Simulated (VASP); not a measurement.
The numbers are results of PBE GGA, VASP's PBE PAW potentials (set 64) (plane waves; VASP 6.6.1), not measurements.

VASP input:

POSCAR:
```
TiCo(110) slab
1
    2.9692665255     0.0000000000     0.0000000000
    0.0000000000     4.1991774361     0.0000000000
    0.0000000000     0.0000000000    29.5931054505
Ti Co
7 7
Direct
  0.0000000000   0.5000000000   0.2856114993
  0.0000000000   0.0000000000   0.3581810071
  0.0000000000   0.5000000000   0.4294445094
  0.0000000000   0.0000000000   0.5000000000
  0.0000000000   0.5000000000   0.5705554906
  0.0000000000   0.0000000000   0.6418189929
  0.0000000000   0.5000000000   0.7143885007
  0.5000000000   0.0000000000   0.2949981982
  0.5000000000   0.5000000000   0.3573605016
  0.5000000000   0.0000000000   0.4296265195
  0.5000000000   0.5000000000   0.5000000000
  0.5000000000   0.0000000000   0.5703734805
  0.5000000000   0.5000000000   0.6426394984
  0.5000000000   0.0000000000   0.7050018018
```

File KPOINTS:
```
Automatic mesh
0
G
  9 7 1
0 0 0
```

INCAR:
```
! general
SYSTEM   =  TiCo(110) slab
PREC     =  Normal
ENCUT    =  400
LREAL    =  .FALSE.   ! projection in real space or not
LASPH    =  .TRUE.   ! aspherical one-centre terms

! electronic loop
EDIFF    =  1E-6
NELM     =  100   ! most electronic steps
NELMIN   =  4
ALGO     =  Normal   ! blocked Davidson
LMAXMIX  =  4   ! l cut-off of mixed one-centre charges

! smearing
ISMEAR   =  1   ! Methfessel-Paxton
SIGMA    =  0.1

! functional
GGA      =  PE   ! PBE

! output
LWAVE    =  .FALSE.
LCHARG   =  .FALSE.
LORBIT   =  11   ! lm-projected
LVHAR    =  .TRUE.

! other
LDIPOL   =  .TRUE.
IDIPOL   =  3
DIPOL    =  0.5 0.5 0.5
```

POTCAR, in this order: Ti_sv Co (PBE.64 set). Program: vasp_std. Read from the step before: WAVECAR.

Output of the run:

File OSZICAR:
```
       N       E                     dE             d eps       ncg     rms          rms(c)
DAV:   1    -0.106704450444E+03   -0.10670E+03   -0.90363E-03  6032   0.736E-01    0.570E-01
DAV:   2    -0.106924554415E+03   -0.22010E+00   -0.95397E-01  6048   0.784E+00    0.638E+00
DAV:   3    -0.106700912276E+03    0.22364E+00   -0.84178E-01  6184   0.676E+00    0.575E-01
DAV:   4    -0.106702777766E+03   -0.18655E-02   -0.30941E-02  5408   0.113E+00    0.346E-01
DAV:   5    -0.106702300552E+03    0.47721E-03   -0.75685E-03  5608   0.655E-01    0.946E-02
DAV:   6    -0.106702399339E+03   -0.98787E-04   -0.16430E-03  5560   0.295E-01    0.125E-01
DAV:   7    -0.106702314314E+03    0.85025E-04   -0.10548E-03  5624   0.298E-01    0.846E-02
DAV:   8    -0.106702270139E+03    0.44175E-04   -0.27768E-04  5408   0.130E-01    0.233E-02
DAV:   9    -0.106702271677E+03   -0.15382E-05   -0.50798E-05  5384   0.482E-02    0.170E-02
DAV:  10    -0.106702270342E+03    0.13357E-05   -0.25834E-05  5392   0.321E-02    0.126E-02
DAV:  11    -0.106702268497E+03    0.18445E-05   -0.95753E-06  4392   0.219E-02    0.444E-03
DAV:  12    -0.106702268614E+03   -0.11656E-06   -0.99413E-07  2480   0.764E-03
   1 F= -.10670227E+03 E0= -.10670089E+03  d E =-.413512E-02
```

### OUTCAR
```
------------------------ aborting loop because EDIFF is reached ----------------------------------------
  FORCE on cell =-STRESS in cart. coord.  units (eV):
  Direction    XX          YY          ZZ          XY          YZ          ZX
  --------------------------------------------------------------------------------------
  Total       -3.8357297     -6.7184191     -1.2810069     -0.0000000      0.0000000      0.0000000
  in kB      -16.6553829    -29.1725049     -5.5623472     -0.0000000      0.0000000      0.0000000
  external PRESSURE =     -17.1300784 kB  Pullay stress =       0.0000000 kB
  volume of cell :      368.98
      direct lattice vectors                 reciprocal lattice vectors
     2.969266526  0.000000000  0.000000000     0.336783509  0.000000000  0.000000000
     0.000000000  4.199177436  0.000000000     0.000000000  0.238141878  0.000000000
     0.000000000  0.000000000 29.593105451     0.000000000  0.000000000  0.033791655
 POSITION                                       TOTAL-FORCE (eV/Angst)
 -----------------------------------------------------------------------------------
      0.00000      2.09959      8.45213         0.000000      0.000000      0.011847
      0.00000      0.00000     10.59969         0.000000      0.000000     -0.007913
      0.00000      2.09959     12.70860        -0.000000      0.000000     -0.005660
      0.00000      0.00000     14.79655         0.000000      0.000000      0.000000
      0.00000      2.09959     16.88451         0.000000      0.000000      0.005660
      0.00000      0.00000     18.99342         0.000000      0.000000      0.007913
      0.00000      2.09959     21.14097        -0.000000      0.000000     -0.011847
      1.48463      0.00000      8.72991         0.000000     -0.000000      0.017180
      1.48463      2.09959     10.57541         0.000000      0.000000      0.003381
      1.48463      0.00000     12.71398         0.000000      0.000000     -0.009172
      1.48463      2.09959     14.79655         0.000000      0.000000      0.000000
      1.48463      0.00000     16.87912         0.000000      0.000000      0.009172
      1.48463      2.09959     19.01770         0.000000      0.000000     -0.003381
      1.48463      0.00000     20.86319         0.000000      0.000000     -0.017180
 -----------------------------------------------------------------------------------
    total drift:                                0.000000      0.000000     -0.000000
  FREE ENERGIE OF THE ION-ELECTRON SYSTEM (eV)
  ---------------------------------------------------
  free  energy   TOTEN  =      -106.7022686137 eV

  energy  without entropy=     -106.6981334902  energy(sigma->0) =     -106.70089024

 total charge

# of ion       s       p       d       tot
------------------------------------------
    1        2.236   6.111   1.840  10.187
    2        2.256   6.196   1.908  10.360
    3        2.249   6.181   1.869  10.298
    4        2.249   6.184   1.879  10.313
    5        2.249   6.181   1.869  10.298
    6        2.256   6.196   1.908  10.360
    7        2.236   6.111   1.840  10.187
    8        0.536   0.392   7.361   8.289
    9        0.520   0.463   7.337   8.320
   10        0.526   0.451   7.355   8.332
   11        0.527   0.457   7.357   8.341
   12        0.526   0.451   7.355   8.332
   13        0.520   0.463   7.337   8.320
   14        0.536   0.392   7.361   8.289
--------------------------------------------------
tot         19.423  46.228  64.577 130.228
```
(Selected blocks of OUTCAR.)

The cell is a thin slab with vacuum, built from TiCo (CsCl type): (110) face. The run is not spin-polarised, so no magnetic state was tried.
